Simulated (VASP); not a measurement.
# Cobalt under strain, part 3 of 4

How does the pressure of Cobalt answer to a change of volume? The bands are shown for each cell. All runs use r2SCAN. Left out of this account: 1 further run (fields: a reference on another mesh). The start is a cell from a database of measured crystal structures.

VASP 6.6.1; r2SCAN, spin-polarised from a ferromagnetic start; plane waves and PAW (Co).

Still holding for the runs below: The magnetic state follows from one typed start and may not be the lowest.

So far, pressure (GPa): step 2 (bands, cell as listed) -9.14; step 3 (cell volume +4.0 %) -15.8; step 4 (cell volume +8.0 %) -21.1.

### 5. Bands, sheared, principal strains -3.0, +1.1, +1.9 %

The cell is sheared at fixed volume, which lowers its symmetry.

The input, INCAR:

```
SYSTEM = Co
PREC = Accurate
ENCUT = 400
EDIFF = 1E-06
NELM = 100
ISMEAR = -1
SIGMA = 0.05
LREAL = .FALSE.
ALGO = Normal
METAGGA = R2SCAN
LASPH = .TRUE.
NBANDS = 25
ISPIN = 2
MAGMOM = 2 2
LMAXMIX = 4
LORBIT = 11
LWAVE = .FALSE.
LCHARG = .FALSE.
KPAR = 2
```

The input, POSCAR:

```
Co
1.0
    2.5468390000      0.0063150000     -0.0220980000
   -1.2679510000      2.1612560000      0.0555660000
   -0.0358680000      0.0834370000      4.0219990000
Co
2
Direct
    0.3333333333      0.6666666667      0.2500000000
    0.6666666667      0.3333333333      0.7500000000
```

The input, KPOINTS:

```
Automatic mesh
0
Gamma
18 18 10
0 0 0
```

The input, KPOINTS_OPT:

```
Line mode
16
Line-mode
Reciprocal
 -0.50000000   0.00000000   0.00000000 X
  0.00000000   0.00000000   0.00000000 GAMMA

  0.00000000   0.00000000   0.00000000 GAMMA
  0.00000000   0.00000000  -0.50000000 Y

 -0.50000000   0.00000000  -0.50000000 L
  0.00000000   0.00000000   0.00000000 GAMMA

  0.00000000   0.00000000   0.00000000 GAMMA
  0.50000000  -0.50000000   0.00000000 Z

  0.00000000  -0.50000000   0.00000000 N
  0.00000000   0.00000000   0.00000000 GAMMA

  0.00000000   0.00000000   0.00000000 GAMMA
  0.50000000  -0.50000000  -0.50000000 M

  0.00000000  -0.50000000  -0.50000000 R
  0.00000000   0.00000000   0.00000000 GAMMA
```

Potentials, in the order of the species: Co (PBE family, release 64).

Started as:

```
mpirun -np 2 vasp_std
```

Output:

```text
[... set-up lines as in an earlier step ...]
 entering main loop
       N       E                     dE             d eps       ncg     rms          rms(c)
DAV:   1     0.660112961648E+02    0.66011E+02   -0.65918E+03176537   0.843E+02
DAV:   2    -0.256604439764E+02   -0.91672E+02   -0.80670E+02170265   0.177E+02
DAV:   3    -0.313857153974E+02   -0.57253E+01   -0.55175E+01188933   0.499E+01
DAV:   4    -0.314804351493E+02   -0.94720E-01   -0.94617E-01217103   0.568E+00
DAV:   5    -0.314830254974E+02   -0.25903E-02   -0.25891E-02205056   0.910E-01    0.171E+01
DAV:   6    -0.270767904665E+02    0.44062E+01   -0.91943E+00224924   0.616E+01    0.101E+01
DAV:   7    -0.263760908192E+02    0.70070E+00   -0.16785E+00220347   0.196E+01    0.472E+00
DAV:   8    -0.263968698769E+02   -0.20779E-01   -0.99144E-02207834   0.220E+00    0.207E+00
DAV:   9    -0.263808059656E+02    0.16064E-01   -0.18919E-02238188   0.118E+00    0.686E-01
DAV:  10    -0.263791471375E+02    0.16588E-02   -0.22610E-03235934   0.676E-01    0.188E-01
DAV:  11    -0.263791411727E+02    0.59649E-05   -0.74732E-04240294   0.338E-01    0.839E-02
DAV:  12    -0.263791860427E+02   -0.44870E-04   -0.73957E-05195694   0.719E-02    0.560E-02
DAV:  13    -0.263792250298E+02   -0.38987E-04   -0.45955E-05223627   0.536E-02    0.154E-02
DAV:  14    -0.263792287593E+02   -0.37295E-05   -0.79306E-06194357   0.193E-02    0.634E-03
DAV:  15    -0.263792304207E+02   -0.16614E-05   -0.24521E-06171072   0.113E-02    0.419E-03
DAV:  16    -0.263792305573E+02   -0.13667E-06   -0.21089E-06110870   0.109E-02
   1 F= -.26379231E+02 E0= -.26372543E+02  d E =-.133756E-01  mag=     3.5450
 Start KPOINTS_OPT (optional k-point list driver)
k-point batch [1-112\112]
       N       E                     dE             ncg
DAV:   1     0.544414799048E+05   -0.15248E+05    12112
DAV:   2     0.445726066363E+05   -0.98689E+04    11592
DAV:   3     0.439543673455E+05   -0.61824E+03    13572
DAV:   4     0.439438874285E+05   -0.10480E+02    14970
DAV:   5     0.439435960607E+05   -0.29137E+00    14372
DAV:   6     0.439435819324E+05   -0.14128E-01    15846
DAV:   7     0.439435818047E+05   -0.12771E-03    14009
DAV:   8     0.439435818007E+05   -0.40530E-05    10852
DAV:   9     0.439435818003E+05   -0.33281E-06    10057
```

Wall time 20 min (2 MPI ranks of Intel Xeon 6975P-C (Granite Rapids), shared host); peak memory 2.8 GiB.

From OUTCAR (step 5):

```text
   k-points           NKPTS =   1624   k-points in BZ     NKDIM =   1624   number of bands    NBANDS=     25

   ENCUT  =  400.0 eV  29.40 Ry    5.42 a.u.   4.15  4.09  6.56*2*pi/ulx,y,z

   NELECT =      18.0000    total number of electrons

 E-fermi :  10.0343

 spin component 1
 k-point     1 :       0.0000    0.0000    0.0000
  band No.  band energies     occupation
    ...
      8       7.2530      1.00000
      9       7.2800      1.00000
     10       8.3456      1.00000
     11       8.3623      1.00000
     12       9.9876      0.71783
     13      16.2379      0.00000
     14      32.2709      0.00000
     15      34.2578      0.00000
     16      34.9238      0.00000
     17      35.3201      0.00000
    ...

 k-point     2 :       0.0556   -0.0000   -0.0000
  band No.  band energies     occupation
    ...
      7       7.0718      1.00000
      8       7.2129      1.00000
      9       7.2528      1.00000
     10       8.0476      1.00000
     11       8.3654      1.00000
     12      10.4201      0.00045
     13      16.2609      0.00000
     14      31.0698      0.00000
     15      33.0113      0.00000
     16      33.6447      0.00000
    ...

  Total       -1.6900750     -1.2891660     -0.7327203     -0.0476941     -0.3995683      0.1786477
  in kB     -122.1954291    -93.2089920    -52.9769811     -3.4483718    -28.8894974     12.9165488
  external PRESSURE =     -89.4604674 kB  Pullay stress =       0.0000000 kB

 POSITION                                       TOTAL-FORCE (eV/Angst)
 -----------------------------------------------------------------------------------
     -0.00532      1.46380      1.03518        -0.028252     -0.064915      0.031492
      1.24834      0.78721      3.02029         0.028252      0.064915     -0.031492
 -----------------------------------------------------------------------------------
    total drift:                                0.000000     -0.000000      0.000000

  FREE ENERGIE OF THE ION-ELECTRON SYSTEM (eV)
  ---------------------------------------------------
  free  energy   TOTEN  =       -26.3792305573 eV

  energy  without entropy=      -26.3658549325  energy(sigma->0) =      -26.37254274

 magnetization (x)
# of ion       s       p       d       tot
------------------------------------------
    1       -0.012  -0.083   1.938   1.843
    2       -0.012  -0.083   1.938   1.843
--------------------------------------------------
tot         -0.024  -0.165   3.875   3.687

[... 20 further parts left out ...]
```

The path and its labels are those of the sheared lattice, so a letter need not mean the same point as in the unstrained cell.

This step gave:

- irreducible k-points: 1624
- symmetry operations: 2
- free energy (TOTEN): -26.38 eV
- energy at zero smearing: -26.37 eV
- Fermi energy: 10.03 eV
- pressure: -8.946 GPa
- moment of the cell, from the last line of the log: 3.545 μB

Spin moment in the PAW sphere by atom:

```tsv
atom	spin moment in the PAW sphere (μB)
Co1	1.84
Co2	1.84
```

Spin up. The electronic bands at the labelled points (eV, zero at the Fermi level; # counts the bands kept):

```tsv
point	#8	#9	#10	#11	#12	#13	#14
X	-1.62	-1.46	-1.45	0.69	2.74	9.58	10.34
0.53 of the way	-2.58	-2.53	-2.38	-1.54	3.76	6.69	12.83
Γ	-2.78	-2.75	-1.69	-1.67	-0.05	6.20	22.24
0.47 of the way	-2.51	-2.48	-1.94	-1.71	-1.68	9.17	21.88
Y	-3.32	-2.10	-2.07	-1.87	-1.86	15.43	15.43
jump to L	-1.82	-1.52	-1.50	1.23	1.31	6.69	6.81
0.47 of the way	-2.43	-2.23	-2.12	-1.64	1.29	11.13	12.28
Γ	-2.78	-2.75	-1.69	-1.67	-0.05	6.20	22.24
0.47 of the way	-2.60	-2.52	-2.39	-1.53	3.75	6.73	13.01
Z	-1.61	-1.47	-1.42	0.74	2.81	9.30	10.78
jump to N	-1.56	-1.47	-1.39	0.87	3.00	9.41	11.06
0.47 of the way	-2.44	-2.30	-2.25	-1.51	4.56	6.95	12.00
Γ	-2.78	-2.75	-1.69	-1.67	-0.05	6.20	22.24
0.47 of the way	-2.55	-2.40	-2.27	-1.66	1.42	9.97	13.74
M	-1.81	-1.53	-1.47	1.07	1.62	6.48	7.21
jump to R	-1.78	-1.49	-1.44	1.19	1.83	6.66	7.48
0.47 of the way	-2.46	-2.26	-2.12	-1.70	1.59	10.93	12.97
Γ	-2.78	-2.75	-1.69	-1.67	-0.05	6.20	22.24
```

Spin down. The electronic bands at the labelled points (eV, zero at the Fermi level; # counts the bands kept):

```tsv
point	#5	#6	#7	#8	#9	#10	#11	#12
X	-1.14	-1.00	-0.39	1.32	1.50	1.54	2.52	4.15
0.53 of the way	-1.02	-0.53	-0.46	0.11	0.17	0.39	1.43	4.71
Γ	-0.69	-0.59	-0.55	-0.32	-0.10	0.04	1.20	1.26
0.47 of the way	-1.05	-0.74	-0.72	-0.47	0.23	0.33	1.17	1.24
Y	-1.05	-1.02	-0.78	-0.73	0.73	0.79	1.00	1.06
jump to L	-0.11	-0.07	0.14	0.17	1.43	1.44	2.07	2.11
0.47 of the way	-1.30	-0.76	-0.42	0.31	0.57	0.65	1.29	2.97
Γ	-0.69	-0.59	-0.55	-0.32	-0.10	0.04	1.20	1.26
0.47 of the way	-0.93	-0.57	-0.49	0.08	0.16	0.36	1.42	4.72
Z	-1.09	-1.00	-0.42	1.33	1.47	1.56	2.54	4.19
jump to N	-1.17	-0.96	-0.34	1.32	1.46	1.53	2.61	4.34
0.47 of the way	-0.87	-0.70	-0.54	0.22	0.36	0.46	1.42	5.51
Γ	-0.69	-0.59	-0.55	-0.32	-0.10	0.04	1.20	1.26
0.47 of the way	-1.18	-0.80	-0.49	0.14	0.38	0.56	1.25	3.03
M	-0.22	0.02	0.11	0.22	1.41	1.46	2.00	2.25
jump to R	-0.13	-0.06	0.03	0.33	1.39	1.45	2.04	2.37
0.47 of the way	-1.18	-0.79	-0.55	0.17	0.47	0.75	1.19	3.15
Γ	-0.69	-0.59	-0.55	-0.32	-0.10	0.04	1.20	1.26
```

Force by atom:

```tsv
atom	x (eV/Å)	y (eV/Å)	z (eV/Å)	size
Co1	-0.0283	-0.0649	0.0315	0.0775
Co2	0.0283	0.0649	-0.0315	0.0775
```

 The pressure is -8.95 GPa, and the symmetry operations fall from 24 to 2.

### 6. Bands, volume times 0.96

The cell is compressed evenly, with fractional positions held.

INCAR is that of step 5.

The input, POSCAR:

```
Co
1.0
    2.4735120621      0.0000000000      0.0000000000
   -1.2367560310      2.1421242823      0.0000000000
    0.0000000000      0.0000000000      4.0148946085
Co
2
Direct
    0.3333333333      0.6666666667      0.2500000000
    0.6666666667      0.3333333333      0.7500000000
```

KPOINTS is that of step 5.

The input, KPOINTS_OPT:

```
Line mode
16
Line-mode
Reciprocal
  0.00000000   0.00000000   0.00000000 GAMMA
  0.50000000   0.00000000   0.00000000 M

  0.50000000   0.00000000   0.00000000 M
  0.33333333   0.33333333   0.00000000 K

  0.33333333   0.33333333   0.00000000 K
  0.00000000   0.00000000   0.00000000 GAMMA

  0.00000000   0.00000000   0.00000000 GAMMA
  0.00000000   0.00000000   0.50000000 A

  0.00000000   0.00000000   0.50000000 A
  0.50000000   0.00000000   0.50000000 L

  0.50000000   0.00000000   0.50000000 L
  0.33333333   0.33333333   0.50000000 H

  0.33333333   0.33333333   0.50000000 H
  0.00000000   0.00000000   0.50000000 A

  0.50000000   0.00000000   0.50000000 L
  0.50000000   0.00000000   0.00000000 M

  0.33333333   0.33333333   0.00000000 K
  0.33333333   0.33333333   0.50000000 H
```

Started as:

```
mpirun -np 2 vasp_std
```

Output:

```text
[... set-up lines as in an earlier step ...]
 entering main loop
       N       E                     dE             d eps       ncg     rms          rms(c)
DAV:   1     0.654394080696E+02    0.65439E+02   -0.65412E+03 24272   0.850E+02
DAV:   2    -0.256628733562E+02   -0.91102E+02   -0.80216E+02 23198   0.178E+02
DAV:   3    -0.313371436535E+02   -0.56743E+01   -0.54754E+01 25874   0.499E+01
DAV:   4    -0.314305555059E+02   -0.93412E-01   -0.93308E-01 29835   0.562E+00
DAV:   5    -0.314330330393E+02   -0.24775E-02   -0.24753E-02 28075   0.886E-01    0.177E+01
DAV:   6    -0.270247774043E+02    0.44083E+01   -0.85477E+00 31234   0.601E+01    0.940E+00
DAV:   7    -0.264294718322E+02    0.59531E+00   -0.14920E+00 30090   0.188E+01    0.489E+00
DAV:   8    -0.264410004687E+02   -0.11529E-01   -0.90265E-02 28136   0.204E+00    0.218E+00
DAV:   9    -0.264220672277E+02    0.18933E-01   -0.17501E-02 32720   0.117E+00    0.678E-01
DAV:  10    -0.264205741339E+02    0.14931E-02   -0.20314E-03 32205   0.671E-01    0.172E-01
DAV:  11    -0.264206141409E+02   -0.40007E-04   -0.56076E-04 32147   0.291E-01    0.747E-02
DAV:  12    -0.264206293527E+02   -0.15212E-04   -0.57318E-05 27067   0.639E-02    0.475E-02
DAV:  13    -0.264206529578E+02   -0.23605E-04   -0.23262E-05 31361   0.343E-02    0.145E-02
DAV:  14    -0.264206539625E+02   -0.10048E-05   -0.41433E-06 26082   0.139E-02    0.642E-03
DAV:  15    -0.264206543532E+02   -0.39070E-06   -0.34255E-07 19888   0.423E-03
   1 F= -.26420654E+02 E0= -.26414002E+02  d E =-.133041E-01  mag=     3.4976
 Start KPOINTS_OPT (optional k-point list driver)
k-point batch [1-144\144]
       N       E                     dE             ncg
DAV:   1     0.352715498782E+05   -0.50834E+05    15914
DAV:   2     0.225032997612E+05   -0.12768E+05    15003
DAV:   3     0.217256689190E+05   -0.77763E+03    17347
DAV:   4     0.217132719709E+05   -0.12397E+02    19347
DAV:   5     0.217129632598E+05   -0.30871E+00    17573
DAV:   6     0.217129506885E+05   -0.12571E-01    19467
DAV:   7     0.217129505211E+05   -0.16749E-03    17319
DAV:   8     0.217129505156E+05   -0.54964E-05    13923
DAV:   9     0.217129505151E+05   -0.46259E-06    12730
```

Elapsed: 2.1 min, on 2 MPI ranks; peak memory 0.58 GiB; 4.1 min of CPU time.

Parts of OUTCAR (step 6):

```text
   ENCUT  =  400.0 eV  29.40 Ry    5.42 a.u.   4.03  4.03  6.55*2*pi/ulx,y,z

   NELECT =      18.0000    total number of electrons

 E-fermi :  10.6055

 spin component 1
 k-point     1 :       0.0000    0.0000    0.0000
  band No.  band energies     occupation
    ...
      8       7.8804      1.00000
      9       7.8805      1.00000
     10       8.9898      1.00000
     11       8.9899      1.00000
     12      10.3213      0.99661
     13      16.9032      0.00000
     14      33.5111      0.00000
     15      36.2954      0.00000
     16      36.2955      0.00000
     17      36.7386      0.00000
    ...

 k-point     2 :       0.0556    0.0000    0.0000
  band No.  band energies     occupation
    ...
      7       7.5833      1.00000
      8       7.8267      1.00000
      9       7.8480      1.00000
     10       8.6036      1.00000
     11       9.0037      1.00000
     12      10.8390      0.00927
     13      16.9255      0.00000
     14      32.6334      0.00000
     15      34.5526      0.00000
     16      34.9096      0.00000
    ...

  Total       -0.0980016     -0.0980016     -0.0895930     -0.0000000     -0.0000000      0.0000000
  in kB       -7.3809294     -7.3809294     -6.7476367     -0.0000000     -0.0000000      0.0000000
  external PRESSURE =      -7.1698319 kB  Pullay stress =       0.0000000 kB

 POSITION                                       TOTAL-FORCE (eV/Angst)
 -----------------------------------------------------------------------------------
     -0.00000      1.42808      1.00372         0.000000     -0.000000      0.000000
      1.23676      0.71404      3.01117        -0.000000      0.000000      0.000000
 -----------------------------------------------------------------------------------
    total drift:                                0.000000     -0.000000     -0.000000

  FREE ENERGIE OF THE ION-ELECTRON SYSTEM (eV)
  ---------------------------------------------------
  free  energy   TOTEN  =       -26.4206543532 eV

  energy  without entropy=      -26.4073502056  energy(sigma->0) =      -26.41400228

 magnetization (x)
# of ion       s       p       d       tot
------------------------------------------
    1       -0.012  -0.084   1.905   1.809
    2       -0.012  -0.084   1.905   1.809
--------------------------------------------------
tot         -0.024  -0.169   3.811   3.618

[... 4 parts as in an earlier step ...]

[... 17 further parts left out ...]
```

Numbers from this step:

```
SCF cycles                                        : 15
irreducible k-points                              : 222
symmetry operations                               : 24
free energy (TOTEN)                               : -26.42 eV
energy at zero smearing                           : -26.41 eV
Fermi energy                                      : 10.61 eV
pressure                                          : -0.7170 GPa
moment of the cell, from the last line of the log : 3.498 μB
```

Spin moment in the PAW sphere by atom:

```tsv
atom	spin moment in the PAW sphere (μB)
Co1	1.81
Co2	1.81
```

Spin up. Electronic bands along the path, in eV, zero at the Fermi level; # counts the bands kept:

```tsv
point	#7	#8	#9	#10	#11	#12	#13
Γ	-3.07	-2.72	-2.72	-1.62	-1.62	-0.28	6.30
0.53 of the way	-2.98	-2.36	-2.32	-2.17	-1.45	4.62	6.93
M	-2.94	-1.45	-1.40	-1.30	0.93	3.15	9.91
0.47 of the way	-2.87	-1.57	-1.51	-1.45	1.93	3.70	10.76
K	-2.68	-1.69	-1.69	-1.62	4.34	5.32	5.32
0.53 of the way	-2.83	-2.68	-2.22	-1.86	-1.51	4.72	7.05
Γ	-3.07	-2.72	-2.72	-1.62	-1.62	-0.28	6.30
0.53 of the way	-3.24	-2.42	-2.37	-2.37	-1.67	-1.67	9.89
A	-3.45	-3.45	-1.93	-1.93	-1.93	-1.93	15.41
0.47 of the way	-2.86	-2.86	-1.93	-1.93	-1.18	-1.18	15.60
L	-1.76	-1.76	-1.36	-1.36	1.46	1.46	7.31
0.47 of the way	-2.23	-2.23	-1.47	-1.47	2.96	2.96	7.51
H	-2.68	-2.68	-1.53	-1.53	5.73	5.73	7.31
0.53 of the way	-2.76	-2.76	-1.72	-1.72	-0.88	-0.88	15.83
A	-3.45	-3.45	-1.93	-1.93	-1.93	-1.93	15.41
jump to L	-1.76	-1.76	-1.36	-1.36	1.46	1.46	7.31
0.47 of the way	-1.84	-1.53	-1.40	-1.32	0.66	2.70	8.18
M	-2.94	-1.45	-1.40	-1.30	0.93	3.15	9.91
jump to K	-2.68	-1.69	-1.69	-1.62	4.34	5.32	5.32
0.53 of the way	-2.74	-2.13	-1.60	-1.60	5.33	5.52	5.52
H	-2.68	-2.68	-1.53	-1.53	5.73	5.73	7.31
```

Spin down. The electronic bands at the labelled points (eV, zero at the Fermi level; # counts the bands kept):

```tsv
point	#4	#5	#6	#7	#8	#9	#10	#11
Γ	-0.90	-0.90	-0.81	-0.50	-0.50	0.00	0.00	1.30
0.53 of the way	-2.09	-1.04	-0.63	-0.62	0.23	0.31	0.55	1.51
M	-2.35	-1.08	-1.03	-0.62	1.43	1.58	1.60	2.68
0.47 of the way	-2.67	-1.24	-1.18	-0.51	1.22	1.39	1.44	3.40
K	-3.04	-1.42	-1.42	-0.27	1.09	1.09	1.30	5.39
0.53 of the way	-2.27	-1.00	-0.94	-0.36	-0.09	0.43	0.79	1.44
Γ	-0.90	-0.90	-0.81	-0.50	-0.50	0.00	0.00	1.30
0.53 of the way	-1.24	-1.01	-1.01	-0.70	-0.70	0.41	0.41	1.24
A	-1.67	-0.96	-0.96	-0.96	-0.96	0.94	0.94	0.94
0.47 of the way	-2.14	-1.27	-1.27	-0.27	-0.27	0.91	0.91	1.36
L	-2.58	0.03	0.03	0.10	0.10	1.53	1.53	2.21
0.47 of the way	-2.37	-1.30	-1.30	0.22	0.22	1.36	1.36	3.85
H	-2.69	-2.01	-2.01	-0.06	-0.06	1.29	1.29	6.48
0.53 of the way	-2.18	-1.47	-1.47	-0.16	-0.16	1.09	1.09	1.49
A	-1.67	-0.96	-0.96	-0.96	-0.96	0.94	0.94	0.94
jump to L	-2.58	0.03	0.03	0.10	0.10	1.53	1.53	2.21
0.47 of the way	-2.80	-0.72	-0.68	0.14	1.01	1.49	1.58	1.88
M	-2.35	-1.08	-1.03	-0.62	1.43	1.58	1.60	2.68
jump to K	-3.04	-1.42	-1.42	-0.27	1.09	1.09	1.30	5.39
0.53 of the way	-2.94	-1.69	-1.69	-0.29	0.66	1.21	1.21	6.41
H	-2.69	-2.01	-2.01	-0.06	-0.06	1.29	1.29	6.48
```

 The pressure is -0.72 GPa.

Between step 2 and this run (cell volume -4.0 %) the value for the pressure moves from -9.14 GPa to -0.717 GPa.

[end of part 3 of 4]

[Lines on the potential files, build, host, timing and source positions are cut from VASP's logs without a mark.]

[Logs are printed without paths, hosts, clocks, repeated set-up lines and the standing remarks that a program may print on its own settings, such as how far it seeks lower states.]

[Hosts, paths, dates, database ids (printed as entryN), source tags and the programs' standing remarks are cut or masked in the printed files.]

[A measured line is paired with the nearest computed mode of its activity, which favours agreement.]

[In band tables of VASP the shares of atoms and orbitals are scaled to a sum of 1 inside the atoms' spheres.]
